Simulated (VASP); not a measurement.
Li$_{2}$O (antifluorite):

```xyz
3
Lattice="0.0000 2.3100 2.3100 2.3100 0.0000 2.3100 2.3100 2.3100 0.0000" Properties=species:S:1:pos:R:3 pbc="T T T"
Li     1.1550     1.1550     1.1550
Li     3.4650     3.4650     3.4650
O      0.0000     0.0000     0.0000
```

The lowest empty band near Γ, direction [110], from mBJ (TB09) with spin-orbit coupling in VASP (PAW); its two spin partners are averaged. The gap over the points computed is 7.53 eV, and the next band on that side lies 7.18 eV away at the edge.

Run with 520 eV cut-off, 9×9×9 Γ-centred mesh, Gaussian smearing of 0.050 eV, potentials Li_sv O.

| distance from the edge in k (1/Å) | distance in energy (meV) |
|---|---|
| 0.025 | 3.0 |
| 0.035 | 5.8 |
| 0.050 | 12.0 |
| 0.070 | 23.4 |

### Question
Fit E(1 + αE) = ħ²k²/2m* (ħ²/2m0 = 3.810 eV Å²) and predict the row at 0.095 1/Å.

### Answer
The rows don't resolve α, so a parabola serves: the electron mass is m* = 0.797 m0, and so 43.1 meV. The run gave 43.0 meV, -0.1 meV from the fit.

Left out are points under 3 meV from the edge, since the levels carry 0.1 meV, and points farther than half the way to the next band.

The compound is Li2O in the antifluorite structure. The cell was not relaxed at this level.
